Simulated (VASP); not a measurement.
Given:

```
PbTiO3
1.0
    3.92264     0.00000     0.00000
    0.00000     3.92264     0.00000
    0.00000     0.00000     3.92264
Ti Pb O
1 1 3
Direct
  0.50000   0.50000   0.50000
  0.00000   0.00000   0.00000
  0.50000   0.00000   0.50000
  0.00000   0.50000   0.50000
  0.50000   0.50000   0.00000
```

Method: PBEsol GGA with spin-orbit coupling, VASP's PBE PAW potentials (set 64) (plane waves; VASP). Settings: 520 eV cut-off, 5×5×5 Γ-centred mesh, Gaussian smearing of 0.050 eV, potentials Ti_sv Pb_d O.

Task: Give the energies of bands 37 to 50 at the high-symmetry points, in eV from the valence-band maximum.

Result: 
| band | Γ | X | M | R |
|---|---|---|---|---|
| 37 | -1.62 | -1.86 | -2.81 | -4.57 |
| 38 | -1.62 | -1.86 | -2.81 | -4.57 |
| 39 | -1.16 | -1.08 | -2.20 | -0.48 |
| 40 | -1.16 | -1.08 | -2.20 | -0.48 |
| 41 | -1.04 | -1.04 | -1.55 | -0.46 |
| 42 | -1.04 | -1.04 | -1.55 | -0.46 |
| 43 | -1.04 | 0.00 | -0.41 | -0.46 |
| 44 | -1.04 | 0.00 | -0.41 | -0.46 |
| 45 | 1.53 | 1.54 | 3.30 | 3.43 |
| 46 | 1.53 | 1.54 | 3.30 | 3.43 |
| 47 | 1.53 | 2.38 | 3.32 | 3.67 |
| 48 | 1.53 | 2.38 | 3.32 | 3.67 |
| 49 | 1.56 | 3.28 | 3.76 | 3.67 |
| 50 | 1.56 | 3.28 | 3.77 | 3.67 |

The gap is indirect, 1.53 eV, from the valence maximum at X to the conduction minimum at Γ.

The compound is PbTiO3 in the cubic perovskite structure, the ideal cubic form; the compound distorts at low or room temperature. It was relaxed first.
